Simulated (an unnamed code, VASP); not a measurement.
# Mo (110): VASP beside the unnamed code, part 2 of 2

One calculation is typed for both programs; each brings its own data sets. How far apart do they land? The cell is taken from a series of runs on this material, whose earlier steps may have relaxed, scaled, displaced or heated it; both programs get it as it stands.

VASP 6.6.1 and the unnamed code.

So far: The starting structure; the unnamed code: single point, PBE, pair 1; VASP: single point, PBE, pair 1; Side by side.

## 5. VASP: single point, PBE, pair 2

Level of this step: PBE; plane waves and PAW (Mo_sv) (VASP).

A single point takes one fixed geometry, so differences don't come from the geometry; what else differs is listed under the comparison. This pair takes another cell of the material, with 8 atoms against 7 for the pair before.

Input file INCAR:

```
SYSTEM = Mo
PREC = Accurate
ENCUT = 400
EDIFF = 1E-06
NELM = 120
ISMEAR = -1
SIGMA = 0.1
LREAL = .FALSE.
ALGO = Normal
GGA = PE
NBANDS = 69
LASPH = .TRUE.
LORBIT = 11
LWAVE = .FALSE.
LCHARG = .FALSE.
ISIF = 2
LDIPOL = .TRUE.
IDIPOL = 3
DIPOL = 0.5 0.5 0.5
LVHAR = .TRUE.
GGA_COMPAT = .FALSE.
NELMDL = -8
KPAR = 2
```

Input file POSCAR:

```
Mo
1.0
    2.2273863607     -1.5750000000      0.0000000000
    2.2273863607      1.5750000000      0.0000000000
    0.0000000000      0.0000000000     33.5917045252
Mo
8
Direct
    1.0000000000      0.0000000000      0.2679232902
    0.5000000000      0.5000000000      0.3342309216
    1.0000000000      0.0000000000      0.4005385529
    0.5000000000      0.5000000000      0.4668461843
    1.0000000000      0.0000000000      0.5331538157
    0.5000000000      0.5000000000      0.5994614471
    1.0000000000      0.0000000000      0.6657690784
    0.5000000000      0.5000000000      0.7320767098
```

Input file KPOINTS:

```
Automatic mesh
0
Gamma
16 16 1
0 0 0
```

Potentials, in the order of the species: Mo_sv (PBE family, release 64).

Launch:

```sh
> mpirun -np 2 vasp_std
```

Numbers of over 12 decimals in the logs are rounded to 6 here.

Output:

```text
[banner, memory and clock lines left out]
running    2 mpi-ranks, on    1 nodes
[...]
LDA part: xc-table for (Slater+PW92), standard interpolation
 POSCAR, INCAR and KPOINTS ok, starting setup
[...]
entering main loop
       N       E                     dE             d eps       ncg     rms          rms(c)
DAV:   1     0.117034676186E+04    0.11703E+04   -0.65622E+04 12642   0.130E+03
DAV:   2    -0.468399073255E+02   -0.12172E+04   -0.11792E+04 11236   0.454E+02
DAV:   3    -0.898117177609E+02   -0.42972E+02   -0.41344E+02 13685   0.744E+01
DAV:   4    -0.911149116939E+02   -0.13032E+01   -0.12653E+01 12935   0.103E+01
[...]
DAV:  32    -0.850867012850E+02   -0.23977E-05   -0.33319E-07  6285   0.235E-03    0.988E-04
DAV:  33    -0.850867027807E+02   -0.14956E-05   -0.90698E-08  6183   0.812E-04    0.126E-03
DAV:  34    -0.850867033761E+02   -0.59546E-06   -0.63755E-08  6035   0.111E-03
   1 F= -.85086703E+02 E0= -.84986473E+02  d E =-.200460E+00
```

Parts of OUTCAR (step 5):

```text
  Total       -2.9557244     -2.7684887     -1.2741623      0.0000000      0.0000000      0.0000000
  in kB      -20.0926106    -18.8198076     -8.6615810      0.0000000      0.0000000      0.0000000
  external PRESSURE =     -15.8579997 kB  Pullay stress =       0.0000000 kB

 POSITION                                       TOTAL-FORCE (eV/Angst)
 -----------------------------------------------------------------------------------
      0.00000      0.00000      9.00000        -0.000000      0.000000      0.480271
      2.22739      0.00000     11.22739        -0.000000      0.000000     -0.629525
      0.00000      0.00000     13.45477        -0.000000      0.000000      0.006756
      2.22739      0.00000     15.68216         0.000000      0.000000     -0.030000
      0.00000      0.00000     17.90955         0.000000      0.000000      0.030000
      2.22739      0.00000     20.13693         0.000000      0.000000     -0.006756
      0.00000      0.00000     22.36432        -0.000000      0.000000      0.629525
      2.22739      0.00000     24.59170        -0.000000      0.000000     -0.480271
 -----------------------------------------------------------------------------------
    total drift:                                0.000000     -0.000000      0.000000

  FREE ENERGIE OF THE ION-ELECTRON SYSTEM (eV)
  ---------------------------------------------------
  free  energy   TOTEN  =       -85.0867033761 eV

  energy  without entropy=      -84.8862435601  energy(sigma->0) =      -84.98647347

[... 3 further parts left out ...]
[key lines of the parts left out:]
E-fermi :   4.5574
```

## 6. The unnamed code: single point, PBE, pair 2

The same cell, functional, mesh and smearing now go to the unnamed code, which takes its cutoff from its data sets.

The cell is taken from a series of runs on this material, whose earlier steps may have relaxed, scaled, displaced or heated it; both programs get it as it stands.

Input file input.yaml:

```yaml
crystal:
  lattice:
    - [2.2273863607, -1.575, 0.0]
    - [2.2273863607, 1.575, 0.0]
    - [0.0, 0.0, 33.5917045252]
  atoms:
    - { symbol: Mo, position: [0.0, 0.0, 0.2679232902] }
    - { symbol: Mo, position: [0.5, 0.5, 0.3342309216] }
    - { symbol: Mo, position: [0.0, 0.0, 0.4005385529] }
    - { symbol: Mo, position: [0.5, 0.5, 0.4668461843] }
    - { symbol: Mo, position: [0.0, 0.0, 0.5331538157] }
    - { symbol: Mo, position: [0.5, 0.5, 0.5994614471] }
    - { symbol: Mo, position: [0.0, 0.0, 0.6657690784] }
    - { symbol: Mo, position: [0.5, 0.5, 0.7320767098] }
kpoints:
  mp_grid: { grid: [16, 16, 1] }
hamiltonian:
  xc: pbe
scf:
  occupations: { method: fermi_dirac, width: 0.1 }
  convergence: { dr2_threshold: 1.0e-09 }
efield:
  axis: 3
  dipole_correction: true
  ramp_position: 0.97
  ramp_width: 0.06
output:
  write_potential: true
  write_density: true
  volumetric_format: npy
```

Launch:

```sh
> dft run input.yaml --threads 2 --pin off --max-ram 3072MiB --backend cpu --events-out ev --progress --plain --runs-dir out
```

Output:

```text
[...]
Crystal: 8 atoms, lattice volume = 235.688 Å³
Basis set: ecut = 420 eV, 4691 PW (Γ)
Bands: 68, of which v1, the nominal top of the filled ones, is band 56 counted from 1 (55 counted from 0)
Symmetry: 4 space group operations
k-points: 73 of 256
[...]
k-point 0: bands = [... 52 lower, 7.7256, 7.8490, 8.2586, 8.3009, 8.9381, 9.1207, 9.8223, 9.8622, ... 20 higher]
  k-point 1: bands = [... 52 lower, 7.8006, 7.9337, 8.1176, 8.3953, 8.8783, 9.0914, 9.5374, 9.8999, ... 20 higher]
  k-point 2: bands = [... 52 lower, 7.6443, 8.0872, 8.2190, 8.3567, 8.7449, 8.9028, 9.1579, 9.5130, ... 20 higher]
  k-point 72: bands = [... 52 lower, 9.3949, 9.5128, 9.9033, 10.0769, 10.3028, 10.3652, 10.5732, 10.7676, ... 20 higher]
[key lines of the parts left out:]
SCF converged after 10 iterations
Free energy (F): -39645.762313 eV
Fermi energy:    9.073396 eV
Dipole field:    D = -0.000000 V/Å  (p = -0.000000 e·Å, saw-weighted, corrected)
Work function:   Φ+ = 4.6707 eV   Φ− = 4.6707 eV
```

The job ended after 3.9 min (2 threads of Arm Neoverse N1, shared host).

## 7. Differences

Both answers:

```tsv
quantity	unnamed code	VASP	difference
work function, lower of the two faces (eV)	4.67	4.67	0.00
work function, higher of the two faces (eV)	4.67	4.67	0.00
```

Where the cell holds vacuum, a pressure given here is an average over it and none of the material.

## 8. The unnamed code: single point, PBE, pair 3

A single point takes one fixed geometry, so differences don't come from the geometry; what else differs is listed under the comparison. This pair takes another cell of the material, with 10 atoms against 8 for the pair before.

The cell is taken from a series of runs on this material, whose earlier steps may have relaxed, scaled, displaced or heated it; both programs get it as it stands.

input.yaml, the sections that differ from step 6:

```yaml
crystal:
  lattice:
    - [2.2273863607, -1.575, 0.0]
    - [2.2273863607, 1.575, 0.0]
    - [0.0, 0.0, 38.0464772466]
  atoms:
    - { symbol: Mo, position: [0.0, 0.0, 0.236552781] }
    - { symbol: Mo, position: [0.5, 0.5, 0.2950966074] }
    - { symbol: Mo, position: [0.0, 0.0, 0.3536404339] }
    - { symbol: Mo, position: [0.5, 0.5, 0.4121842603] }
    - { symbol: Mo, position: [0.0, 0.0, 0.4707280868] }
    - { symbol: Mo, position: [0.5, 0.5, 0.5292719132] }
    - { symbol: Mo, position: [0.0, 0.0, 0.5878157397] }
    - { symbol: Mo, position: [0.5, 0.5, 0.6463595661] }
    - { symbol: Mo, position: [0.0, 0.0, 0.7049033926] }
    - { symbol: Mo, position: [0.5, 0.5, 0.763447219] }
# kpoints, hamiltonian, scf, efield, output: as in step 6
```

Output:

```text
[...]
Crystal: 10 atoms, lattice volume = 266.944 Å³
Basis set: ecut = 420 eV, 5293 PW (Γ)
Bands: 84, of which v1, the nominal top of the filled ones, is band 70 counted from 1 (69 counted from 0)
Symmetry: 4 space group operations
k-points: 73 of 256
[...]
k-point 1: bands = [... 66 lower, 9.3146, 9.3223, 9.6257, 9.9247, 10.1071, 10.5517, 10.7349, 11.0598, ... 24 higher]
  k-point 2: bands = [... 66 lower, 9.3704, 9.5432, 9.6443, 9.8521, 10.0803, 10.2985, 10.5424, 10.5572, ... 24 higher]
  k-point 72: bands = [... 66 lower, 10.8186, 11.1870, 11.2259, 11.3825, 11.6872, 11.8635, 11.8703, 12.0518, ... 24 higher]
[key lines of the parts left out:]
SCF converged after 10 iterations
Free energy (F): -49557.824768 eV
Fermi energy:    10.482434 eV
Dipole field:    D = -0.000000 V/Å  (p = -0.000001 e·Å, saw-weighted, corrected)
Work function:   Φ+ = 4.6662 eV   Φ− = 4.6662 eV
```

It took 5.8 min on 2 threads of Arm Neoverse N1, shared host.

## 9. VASP: single point, PBE, pair 3

The same cell, functional, mesh and smearing now go to VASP, with its own data sets.

INCAR: that of step 5 with these lines changed.

```diff
@@ -10,3 +10,3 @@
 GGA = PE
-NBANDS = 69
+NBANDS = 86
 LASPH = .TRUE.
```

Input file POSCAR:

```
Mo
1.0
    2.2273863607     -1.5750000000      0.0000000000
    2.2273863607      1.5750000000      0.0000000000
    0.0000000000      0.0000000000     38.0464772466
Mo
10
Direct
    0.0000000000      0.0000000000      0.2365527810
    0.5000000000      0.5000000000      0.2950966074
    0.0000000000      0.0000000000      0.3536404339
    0.5000000000      0.5000000000      0.4121842603
    0.0000000000      0.0000000000      0.4707280868
    0.5000000000      0.5000000000      0.5292719132
    0.0000000000      0.0000000000      0.5878157397
    0.5000000000      0.5000000000      0.6463595661
    0.0000000000      0.0000000000      0.7049033926
    0.5000000000      0.5000000000      0.7634472190
```

KPOINTS is that of step 5.

Launch:

```sh
> mpirun -np 2 vasp_std
```

Output:

```text
[banner, memory and clock lines left out]
running    2 mpi-ranks, on    1 nodes
[...]
LDA part: xc-table for (Slater+PW92), standard interpolation
 POSCAR, INCAR and KPOINTS ok, starting setup
[...]
entering main loop
       N       E                     dE             d eps       ncg     rms          rms(c)
DAV:   1     0.151843345369E+04    0.15184E+04   -0.81671E+04 15388   0.132E+03
DAV:   2    -0.546878341165E+02   -0.15731E+04   -0.15276E+04 13920   0.466E+02
DAV:   3    -0.112526380355E+03   -0.57839E+02   -0.55591E+02 16958   0.784E+01
DAV:   4    -0.114360133589E+03   -0.18338E+01   -0.17805E+01 16112   0.112E+01
[...]
DAV:  36    -0.106973111262E+03   -0.10496E-05   -0.38503E-08  7316   0.871E-04    0.302E-04
DAV:  37    -0.106973112343E+03   -0.10815E-05   -0.73125E-08  7478   0.795E-04    0.463E-04
DAV:  38    -0.106973112510E+03   -0.16741E-06   -0.11374E-08  7166   0.440E-04
   1 F= -.10697311E+03 E0= -.10685084E+03  d E =-.244536E+00
```

From OUTCAR (step 9):

```text
  Total       -2.5854405     -2.1610652     -0.7749105      0.0000000      0.0000000      0.0000000
  in kB      -15.5176007    -12.9705352     -4.6509491      0.0000000      0.0000000      0.0000000
  external PRESSURE =     -11.0463617 kB  Pullay stress =       0.0000000 kB

 POSITION                                       TOTAL-FORCE (eV/Angst)
 -----------------------------------------------------------------------------------
      0.00000      0.00000      9.00000         0.000000      0.000000      0.481747
      2.22739      0.00000     11.22739        -0.000000      0.000000     -0.632503
      0.00000      0.00000     13.45477        -0.000000      0.000000     -0.004702
      2.22739      0.00000     15.68216         0.000000      0.000000     -0.006027
      0.00000      0.00000     17.90955        -0.000000      0.000000      0.021886
      2.22739      0.00000     20.13693         0.000000      0.000000     -0.021886
      0.00000      0.00000     22.36432        -0.000000      0.000000      0.006027
      2.22739      0.00000     24.59170        -0.000000      0.000000      0.004702
      0.00000      0.00000     26.81909         0.000000      0.000000      0.632503
      2.22739      0.00000     29.04648        -0.000000      0.000000     -0.481747
 -----------------------------------------------------------------------------------
    total drift:                                0.000000      0.000000     -0.000000

  FREE ENERGIE OF THE ION-ELECTRON SYSTEM (eV)
  ---------------------------------------------------
  free  energy   TOTEN  =      -106.9731125104 eV

  energy  without entropy=     -106.7285770037  energy(sigma->0) =     -106.85084476

[... 3 further parts left out ...]
[key lines of the parts left out:]
E-fermi :   5.4986
```

## 10. Differences

Compared:

```tsv
quantity	unnamed code	VASP	difference
work function, lower of the two faces (eV)	4.67	4.66	0.00
work function, higher of the two faces (eV)	4.67	4.66	0.00
```

Where the cell holds vacuum, a pressure given here is an average over it and none of the material.

## 11. Results

```yaml
difference_in_work_function_lower_of_the_two_faces_single_point_pbe_pair_1: 0.0021 eV
difference_in_work_function_lower_of_the_two_faces_single_point_pbe_pair_2: 0.0021 eV
difference_in_work_function_higher_of_the_two_faces_single_point_pbe_pair_3: 0.0018 eV
```

What this shows: The difference in work function, lower of the two faces is 0.0021 eV (single point, PBE, pair 1). How closely two codes agree says nothing of how well the functional describes the real material.

[Lines on the potential files, build, host, timing and source positions are cut from VASP's logs without a mark.]

[Logs are printed without paths, hosts, clocks, repeated set-up lines and the standing remarks that a program may print on its own settings, such as how far it seeks lower states.]

[Hosts, paths, dates, database ids (printed as entryN), source tags and the programs' standing remarks are cut or masked in the printed files.]

[VASP runs that did not converge can be left out without a line of their own.]
